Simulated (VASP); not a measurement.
# LaCuS2 (P4/mmm) in VASP: single point with PBE

Aim: the single point of LaCuS2 with PBE.

All numbers are computed with VASP 6.6.1; they aren't measurements. Logs are shortened: lines on timing, memory, paths and dates and some standing lists are left out, and cuts for length are marked.

## Step 1: The cell of the first run

Symmetry: P4/mmm, No. 123, tetragonal system. The conventional cell has a = 4.052 Å, b = 4.052 Å, c = 5.512 Å, α = 90.00°, β = 90.00°, γ = 90.00°. Within 3.6 Å of Cu (site symmetry 4/mmm) lie 6 S at 2.76 to 2.87 Å. Within 3.6 Å of S (site symmetry 4/mmm) lie 2 Cu at 2.76 Å and 4 La at 2.87 Å. S (site symmetry 4/mmm) has 2 La at 2.76 Å and 4 Cu at 2.87 Å within 3.6 Å. Within 3.6 Å of La (site symmetry 4/mmm) lie 6 S at 2.76 to 2.87 Å.

## Step 2: Single point, PBE, non-collinear spin, zero start, spin-orbit coupling

INCAR

```
SYSTEM = LaCuS2
PREC = Accurate ; ENCUT = 520
EDIFF = 1E-6 ; ISMEAR = -1
SIGMA = 0.02 ; LREAL = .FALSE.
LASPH = .TRUE. ; NELM = 150
ALGO = Normal ; ISIF = 2
LWAVE = .FALSE. ; LCHARG = .FALSE.
MAGMOM = 0 0 0 0 0 0 0 0 0 0 0 0 ; LORBIT = 11
LSORBIT = .TRUE. ; GGA_COMPAT = .FALSE.
LORBMOM = .TRUE. ; LMAXMIX = 6
GGA = PE ; NBANDS = 48
```

KPOINTS

```
Automatic mesh
0
G
  6 6 6
  0 0 0
```

POSCAR

```
LaCuS2
1.0
    4.0520135831      0.0000000000      0.0000000000
    0.0000000000      4.0520135831      0.0000000000
    0.0000000000      0.0000000000      5.5122015130
Cu S La
1 2 1
Direct
    0.0000000000      0.0000000000      0.0000000000
    0.0000000000      0.0000000000      0.5000000000
    0.5000000000      0.5000000000      0.0000000000
    0.5000000000      0.5000000000      0.5000000000
```

Potentials or basis: VASP PAW PBE potentials, release 64 (Cu, S, La).

Launch:

```sh
cat potpaw_PBE.64/Cu/POTCAR potpaw_PBE.64/S/POTCAR potpaw_PBE.64/La/POTCAR > POTCAR
mpirun -np 1 vasp_ncl > vasp.out
```

OUTCAR:

```text
SYSTEM = LaCuS2
   PREC = Accurate
   ENCUT = 520
   EDIFF = 1E-6
   ISMEAR = -1
   LREAL = .FALSE.
   LASPH = .TRUE.
   NELM = 150
   ISIF = 2
   LORBIT = 11
   LSORBIT = .TRUE.
   GGA = PE

 ion  position               nearest neighbor table
   1  0.000  0.000  0.000-   2 2.76   2 2.76
   2  0.000  0.000  0.500-   1 2.76   1 2.76   4 2.87   4 2.87   4 2.87   4 2.87
   3  0.500  0.500  0.000-   4 2.76   4 2.76
   4  0.500  0.500  0.500-   3 2.76   3 2.76   2 2.87   2 2.87   2 2.87   2 2.87

  LATTYP: Found a simple tetragonal cell.
 ALAT       =     4.0520135831
 C/A-ratio  =     1.3603610649

  Lattice vectors:

 A1 = (   4.0520135831,   0.0000000000,   0.0000000000)
 A2 = (   0.0000000000,   4.0520135831,   0.0000000000)
 A3 = (   0.0000000000,   0.0000000000,   5.5122015130)

Analysis of symmetry for initial positions (statically):
=====================================================================
 Subroutine PRICEL returns:
 Original cell was already a primitive cell.

 Routine SETGRP: Setting up the symmetry group for a
 simple tetragonal supercell.

 Subroutine GETGRP returns: Found 16 space group operations
 (whereof 16 operations were pure point group operations)
 out of a pool of 16 trial point group operations.

The static configuration has the point symmetry D_4h.

Analysis of symmetry for dynamics (positions and initial velocities):
=====================================================================
 Subroutine PRICEL returns:
 Original cell was already a primitive cell.

 Routine SETGRP: Setting up the symmetry group for a
 simple tetragonal supercell.

 Subroutine GETGRP returns: Found 16 space group operations
 (whereof 16 operations were pure point group operations)
 out of a pool of 16 trial point group operations.

The dynamic configuration has the point symmetry D_4h.

Analysis of structural, dynamic, and magnetic symmetry:
=====================================================================
 Subroutine PRICEL returns:
 Original cell was already a primitive cell.

 Routine SETGRP: Setting up the symmetry group for a
 simple tetragonal supercell.

 Subroutine GETGRP returns: Found 16 space group operations
 (whereof 16 operations were pure point group operations)
 out of a pool of 16 trial point group operations.

The overall configuration has the point symmetry D_4h.

 Subroutine INISYM returns: Found 16 space group operations
 (whereof 16 operations are pure point group operations),
 and found     1 'primitive' translations

----------------------------------------------------------------------------------------

                                     Primitive cell

  volume of cell :      90.5038

  direct lattice vectors                    reciprocal lattice vectors
     4.052013583  0.000000000  0.000000000     0.246790881  0.000000000  0.000000000
     0.000000000  4.052013583  0.000000000     0.000000000  0.246790881  0.000000000
     0.000000000  0.000000000  5.512201513     0.000000000  0.000000000  0.181415719

  length of vectors
     4.052013583  4.052013583  5.512201513     0.246790881  0.246790881  0.181415719

  position of ions in fractional coordinates (direct lattice)
     0.000000000  0.000000000  0.000000000
     0.000000000  0.000000000  0.500000000
     0.500000000  0.500000000  0.000000000
     0.500000000  0.500000000  0.500000000

  ion indices of the primitive-cell ions
   primitive index   ion index
                 1           1
                 2           2
                 3           3
                 4           4

[... 116 lines left out ...]
  ---------------------------------------------------
  free energy    TOTEN  =       -21.70973063 eV

  energy without entropy =      -21.70811037  energy(sigma->0) =      -21.70892050

 E-fermi :   6.1382     XC(G=0):  -9.8534

 val. band max:        6.1218644389   @ k =   0.3333   0.1667   0.5000
 cond. band min:       6.1462070274   @ k =   0.5000   0.0000   0.0000
 fundamental gap:      0.0243425885
 Fermi energy:         6.1381897233

 k-point     1 :       0.0000    0.0000    0.0000
  band No.  band energies     occupation
      1     -26.2865      1.00000
      2     -26.2865      1.00000
      3     -11.6481      1.00000
      4     -11.6481      1.00000
      5      -9.4452      1.00000
      6      -9.4452      1.00000
[... 1165 lines left out ...]
     45       8.7923      0.00000
     46       8.7923      0.00000

 [... further k-points ...]

 [bands above 46 left out]

------------------------ aborting loop because EDIFF is reached ----------------------------------------

  FORCE on cell =-STRESS in cart. coord.  units (eV):
  Direction    XX          YY          ZZ          XY          YZ          ZX
  --------------------------------------------------------------------------------------
  -------------------------------------------------------------------------------------
  Total        0.1074058      0.1074058      0.1642065      0.0000000      0.0000000      0.0000000
  in kB        1.9013905      1.9013905      2.9069264      0.0000000      0.0000000      0.0000000
  external PRESSURE =       2.2365691 kB  Pullay stress =       0.0000000 kB

 VOLUME and BASIS-vectors are now :
 -----------------------------------------------------------------------------
  energy-cutoff  :      520.00
  volume of cell :       90.50
      direct lattice vectors                 reciprocal lattice vectors
     4.052013583  0.000000000  0.000000000     0.246790881  0.000000000  0.000000000
     0.000000000  4.052013583  0.000000000     0.000000000  0.246790881  0.000000000
     0.000000000  0.000000000  5.512201513     0.000000000  0.000000000  0.181415719

 POSITION                                       TOTAL-FORCE (eV/Angst)
 -----------------------------------------------------------------------------------
      0.00000      0.00000      0.00000         0.000000      0.000000      0.000000
      0.00000      0.00000      2.75610         0.000000      0.000000      0.000000
      2.02601      2.02601      0.00000         0.000000      0.000000      0.000000
      2.02601      2.02601      2.75610         0.000000      0.000000      0.000000
 -----------------------------------------------------------------------------------
    total drift:                                0.000000      0.000000      0.000000

  FREE ENERGIE OF THE ION-ELECTRON SYSTEM (eV)
  ---------------------------------------------------
  free  energy   TOTEN  =       -21.7097306270 eV

  energy  without entropy=      -21.7081103744  energy(sigma->0) =      -21.70892050

 orbital moment (x)

 # of ion     p       d       f       tot
 ------------------------------------------------
  1         0.000   0.000   0.000   0.000
  2        -0.000   0.000   0.000  -0.000
  3         0.000   0.000   0.000   0.000
  4        -0.000   0.000  -0.000  -0.000
 ------------------------------------------------
           -0.000   0.000  -0.000  -0.000

 orbital moment (y)

 # of ion     p       d       f       tot
 ------------------------------------------------
  1        -0.000  -0.000   0.000  -0.000
  2         0.000   0.000   0.000   0.000
  3        -0.000   0.000   0.000  -0.000
  4        -0.000  -0.000   0.000  -0.000
 ------------------------------------------------
            0.000  -0.000   0.000  -0.000

 orbital moment (z)

 # of ion     p       d       f       tot
 ------------------------------------------------
  1         0.000   0.000   0.000   0.000
  2         0.000   0.000   0.000   0.000
  3         0.000   0.000   0.000   0.000
  4         0.000   0.000   0.000   0.000
 ------------------------------------------------
            0.000   0.000   0.000   0.000

 Spin-Orbit-Coupling matrix elements

 Ion:    1  E_soc:     -0.0100104
 l=   1
     0.0000000    -0.0001148    -0.0001125
    -0.0001148     0.0000000    -0.0001148
    -0.0001125    -0.0001148     0.0000000
 l=   2
     0.0000000    -0.0003013     0.0000000    -0.0003013    -0.0011620
    -0.0003013     0.0000000    -0.0009802    -0.0003301    -0.0003040
     0.0000000    -0.0009802     0.0000000    -0.0009802     0.0000000
    -0.0003013    -0.0003301    -0.0009802     0.0000000    -0.0003040
    -0.0011620    -0.0003040     0.0000000    -0.0003040     0.0000000
 l=   3
     0.0000000     0.0000000     0.0000000     0.0000000     0.0000000     0.0000000     0.0000000
     0.0000000     0.0000000     0.0000000     0.0000000     0.0000000     0.0000000     0.0000000
     0.0000000     0.0000000     0.0000000     0.0000000     0.0000000     0.0000000     0.0000000
     0.0000000     0.0000000     0.0000000     0.0000000     0.0000000     0.0000000     0.0000000
[... 49 lines left out ...]
 l=   2
     0.0000000    -0.0001424     0.0000000    -0.0001424    -0.0006840
    -0.0001424     0.0000000    -0.0005162    -0.0000807    -0.0000980
     0.0000000    -0.0005162     0.0000000    -0.0005162     0.0000000
    -0.0001424    -0.0000807    -0.0005162     0.0000000    -0.0000980
    -0.0006840    -0.0000980     0.0000000    -0.0000980     0.0000000
 l=   3
     0.0000000    -0.0000125     0.0000000     0.0000000     0.0000000     0.0000008    -0.0000796
    -0.0000125     0.0000000    -0.0000217     0.0000000    -0.0000217    -0.0000150    -0.0000125
     0.0000000    -0.0000217     0.0000000    -0.0001557    -0.0000101    -0.0000149     0.0000000
     0.0000000     0.0000000    -0.0001557     0.0000000    -0.0001557     0.0000000     0.0000000
     0.0000000    -0.0000217    -0.0000101    -0.0001557     0.0000000    -0.0000149     0.0000000
     0.0000008    -0.0000150    -0.0000149     0.0000000    -0.0000149     0.0000000     0.0000008
    -0.0000796    -0.0000125     0.0000000     0.0000000     0.0000000     0.0000008     0.0000000

 total charge

# of ion       s       p       d       f       tot
--------------------------------------------------
    1        0.230   0.140   9.323   0.000   9.692
    2        1.331   2.439   0.000   0.000   3.770
    3        1.340   2.376   0.000   0.000   3.716
    4        2.021   5.682   0.641   0.221   8.565
--------------------------------------------------
tot          4.921  10.637   9.963   0.221  25.742

 magnetization (x)

# of ion       s       p       d       f       tot
--------------------------------------------------
    1        0.000   0.000   0.000   0.000   0.000
    2       -0.000  -0.000   0.000   0.000  -0.000
    3        0.000   0.000   0.000   0.000   0.000
    4        0.000   0.000   0.000   0.000   0.000
--------------------------------------------------
tot         -0.000  -0.000   0.000   0.000   0.000

 magnetization (y)

# of ion       s       p       d       f       tot
--------------------------------------------------
    1       -0.000   0.000   0.000   0.000  -0.000
    2       -0.000   0.000   0.000   0.000  -0.000
    3       -0.000   0.000   0.000   0.000  -0.000
    4       -0.000  -0.000  -0.000   0.000  -0.000
--------------------------------------------------
tot         -0.000  -0.000  -0.000   0.000  -0.000

 magnetization (z)

# of ion       s       p       d       f       tot
--------------------------------------------------
    1        0.000   0.000   0.000   0.000   0.000
    2        0.000  -0.000   0.000   0.000  -0.000
    3       -0.000  -0.000   0.000   0.000  -0.000
    4        0.000   0.000   0.000  -0.000  -0.000
--------------------------------------------------
tot         -0.000  -0.000   0.000  -0.000  -0.000
```

Run time: 9.4 min. Hardware: 1 thread of Intel Xeon Platinum 8488C (Sapphire Rapids), shared host; peak memory 0.52 GiB.

What came out:

```
Free energy                                           : -21.7097 eV
Pressure                                              : 0.2 GPa
Net moment                                            : 0.00 μB per cell
Valence electrons inside the program's atomic spheres : Cu 9.69; S 3.77, 3.72; La 8.56
```

Moments on the atoms (μB; x, y, z):
```
Cu  0.00 0.00 0.00
S   0.00 0.00 0.00
S   0.00 0.00 0.00
La  0.00 0.00 0.00
```
